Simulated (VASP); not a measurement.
Level of theory: LDA (Ceperley-Alder, Perdew-Zunger), VASP's LDA PAW potentials (set 64) (plane waves; VASP).

VASP input:

### POSCAR
```
MoN
1
    0.0000000000     2.1363352387     2.1363352387
    2.1363352387    -0.0000000000     2.1363352387
    2.1363352387     2.1363352387    -0.0000000000
Mo N
1 1
Direct
  0.0000000000   0.0000000000   0.0000000000
  0.5000000000   0.5000000000   0.5000000000
```

**KPOINTS**
```
k-points along high-symmetry lines
15
Line-mode
Reciprocal
  0.000000   0.000000   0.000000 ! GAMMA
  0.500000   0.000000   0.500000 ! X

  0.500000   0.000000   0.500000 ! X
  0.625000   0.250000   0.625000 ! U

  0.375000   0.375000   0.750000 ! K
  0.000000   0.000000   0.000000 ! GAMMA

  0.000000   0.000000   0.000000 ! GAMMA
  0.500000   0.500000   0.500000 ! L

  0.500000   0.500000   0.500000 ! L
  0.500000   0.250000   0.750000 ! W

  0.500000   0.250000   0.750000 ! W
  0.500000   0.000000   0.500000 ! X
```

**INCAR**
```
! general
SYSTEM  = MoN
PREC    = Accurate
ENCUT   = 520
LREAL   = F
LASPH   = T
ICHARG  = 11

! electronic loop
EDIFF   = 1E-7
NELM    = 100
ALGO    = Normal
LMAXMIX = 4

! smearing
ISMEAR  = 0
SIGMA   = 0.05

! output
LWAVE   = F
LCHARG  = F
LORBIT  = 11
```

POTCAR, in this order: Mo_sv N (LDA.64 set). Program: vasp_std. Read from the step before: CHGCAR.

The run wrote:

**OUTCAR**
```
 ion  position               nearest neighbor table
   1  0.000  0.000  0.000-   2 2.14   2 2.14   2 2.14   2 2.14   2 2.14   2 2.14
   2  0.500  0.500  0.500-   1 2.14   1 2.14   1 2.14   1 2.14   1 2.14   1 2.14
  LATTYP: Found a face centered cubic cell.
 ALAT       =     4.2726704774
 Subroutine PRICEL returns:
 Original cell was already a primitive cell.
 Subroutine GETGRP returns: Found 48 space group operations
The static configuration has the point symmetry O_h .
The dynamic configuration has the point symmetry O_h .
 Subroutine INISYM returns: Found 48 space group operations
   k-points           NKPTS =     90   k-points in BZ     NKDIM =     90   number of bands    NBANDS=     13
   number of dos      NEDOS =    301   number of ions     NIONS =      2
   total plane-waves  NPLWV =  13824
   dimension x,y,z NGX =    24 NGY =   24 NGZ =   24
   dimension x,y,z NGXF=    48 NGYF=   48 NGZF=   48
   ions per type =               1   1
   PREC   = accura    normal or accurate (medium, high low for compatibility)
   ISTART =      0    job   : 0-new  1-cont  2-samecut
   ICHARG =     11    charge: 1-file 2-atom 10-const
   ISPIN  =      1    spin polarized calculation?
   LNONCOLLINEAR =      F non collinear calculations
   LSORBIT =      F    spin-orbit coupling
   INIWAV =      1    electr: 0-lowe 1-rand  2-diag
   ENCUT  =  520.0 eV  38.22 Ry    6.18 a.u.   5.62  5.62  5.62*2*pi/ulx,y,z
   NELM   =    100;   NELMIN=  2; NELMDL= -5     # of ELM steps
   EDIFF  = 0.1E-06   stopping-criterion for ELM
   LREAL  =      F    real-space projection
   NLSPLINE    = F    spline interpolate recip. space projectors
   LMAXMIX     =    4 max onsite mixed and CHGCAR
   VOSKOWN=      0    Vosko Wilk Nusair interpolation
   EDIFFG = 0.1E-05   stopping-criterion for IOM
   NSW    =      0    number of steps for IOM
   NBLOCK =      1;   KBLOCK =      1    inner block; outer block
   IBRION =     -1    ionic relax: 0-MD 1-quasi-New 2-CG
   NFREE  =      0    steps in history (QN), initial steepest desc. (CG)
   ISIF   =      2    stress and relaxation
   ISYM   =      2    0-nonsym 1-usesym 2-fastsym
   TEIN   =    0.0    initial temperature
   TEBEG  =    0.0;   TEEND  =   0.0 temperature during run
   SMASS  =  -3.00    Nose mass-parameter (am)
   PSTRESS=    0.0 pullay stress
   NELECT =      19.0000    total number of electrons
   EFERMI =   0.00;   METHOD = LEGACY
   ISMEAR =     0;   SIGMA  =   0.05  broadening in eV -4-tet -1-fermi 0-gaus
   IALGO  =     38    algorithm
   LDIAG  =      T    sub-space diagonalisation (order eigenvalues)
   IMIX   =      4    mixing-type and parameters
     AMIX     =   0.40;   BMIX     =  1.00
     AMIX_MAG =   1.60;   BMIX_MAG =  1.00
     AMIN     =   0.10
   GGA     = CA    functional components
   VOSKOWN =     0    Vosko Wilk Nusair interpolation
   LHFCALC =     F    Hartree Fock is set to
   LHFONE  =     F    Hartree Fock one center treatment
   AEXX    =    0.0000 exact exchange contribution
   IVDW    =     0    specifies the selected vdW correction
   LEPSILON=     F    determine dielectric tensor
   LRPA    =     F    only Hartree local field effects (RPA)
  energy-cutoff  :      520.00
  volume of cell :       19.50
      direct lattice vectors                 reciprocal lattice vectors
     0.000000000  2.136335239  2.136335239    -0.234045664  0.234045664  0.234045664
     2.136335239  0.000000000  2.136335239     0.234045664 -0.234045664  0.234045664
     2.136335239  2.136335239  0.000000000     0.234045664  0.234045664 -0.234045664
 k-point     1 :   0.0000 0.0000 0.0000  plane waves:     531
 k-point     2 :   0.0357 0.0000 0.0357  plane waves:     532
 k-point     3 :   0.0714 0.0000 0.0714  plane waves:     532
 k-point     4 :   0.1071 0.0000 0.1071  plane waves:     532
 k-point     5 :   0.1429 0.0000 0.1429  plane waves:     536
 k-point     6 :   0.1786 0.0000 0.1786  plane waves:     532
 k-point     7 :   0.2143 0.0000 0.2143  plane waves:     528
 k-point     8 :   0.2500 0.0000 0.2500  plane waves:     528
 k-point     9 :   0.2857 0.0000 0.2857  plane waves:     520
 k-point    10 :   0.3214 0.0000 0.3214  plane waves:     512
...
```

### OSZICAR
```
       N       E                     dE             d eps       ncg     rms          rms(c)
DAV:   1     0.142298759430E+03    0.14230E+03   -0.10871E+04  2356   0.148E+03
DAV:   2    -0.162584252304E+02   -0.15856E+03   -0.15434E+03  2735   0.407E+02
DAV:   3    -0.204225934279E+02   -0.41642E+01   -0.40728E+01  2543   0.636E+01
DAV:   4    -0.204595722683E+02   -0.36979E-01   -0.36937E-01  2625   0.560E+00
DAV:   5    -0.204602211918E+02   -0.64892E-03   -0.64887E-03  2588   0.471E-01
DAV:   6    -0.204602270050E+02   -0.58132E-05   -0.58147E-05  2639   0.477E-02
DAV:   7    -0.204602270996E+02   -0.94604E-07   -0.93071E-07  2445   0.555E-03
   1 F= -.20460227E+02 E0= -.20458376E+02  d E =-.370215E-02
```

**OUTCAR**
```
 val. band max:       13.4384487106   @ k =   0.5000   0.2679   0.7321

 cond. band min:      13.4559408570   @ k =   0.5000   0.2857   0.7143



 k-point     1 :       0.0000    0.0000    0.0000
  band No.  band energies     occupation
      1     -47.9386      2.00000
      2     -21.8684      2.00000
      3     -21.8684      2.00000
      4     -21.8684      2.00000
      5      -3.9500      2.00000
      6      10.6555      2.00000
      7      10.6555      2.00000
      8      10.6555      2.00000
      9      11.1898      2.00000
     10      11.1898      2.00000
     11      11.1898      2.00000
     12      12.8550      2.00000
     13      12.8550      2.00000

 k-point     2 :       0.0357    0.0000    0.0357
  band No.  band energies     occupation
      1     -47.9367      2.00000
      2     -21.8798      2.00000
      3     -21.8722      2.00000
      4     -21.8722      2.00000
      5      -3.9110      2.00000
      6      10.1967      2.00000
      7      10.4277      2.00000
      8      10.4277      2.00000
      9      11.1375      2.00000
     10      11.4762      2.00000
     11      11.4762      2.00000
     12      12.8728      2.00000
     13      13.3012      1.99997

 k-point     3 :       0.0714    0.0000    0.0714
  band No.  band energies     occupation
      1     -47.9309      2.00000
      2     -21.9133      2.00000
      3     -21.8834      2.00000
      4     -21.8834      2.00000
      5      -3.7979      2.00000
      6       9.3262      2.00000
      7      10.1049      2.00000
      8      10.1049      2.00000
      9      10.9872      2.00000
     10      11.9718      2.00000
     11      11.9718      2.00000
     12      12.9257      2.00000
     13      14.1210      0.00000

 k-point     4 :       0.1071    0.0000    0.1071
  band No.  band energies     occupation
      1     -47.9215      2.00000
      2     -21.9663      2.00000
      3     -21.9015      2.00000
      4     -21.9015      2.00000
...
```

The density is held fixed in this step, so its total energy and stress have no physical meaning.

The structure was generated: MoN was put into the rock salt type (Fm-3m), which need not be its known phase. It was relaxed first, which changed the volume by -32 %. The electron count is odd and the run is not spin-polarised, which forces a metal. VASP warned that the highest band is occupied, so more bands are needed.
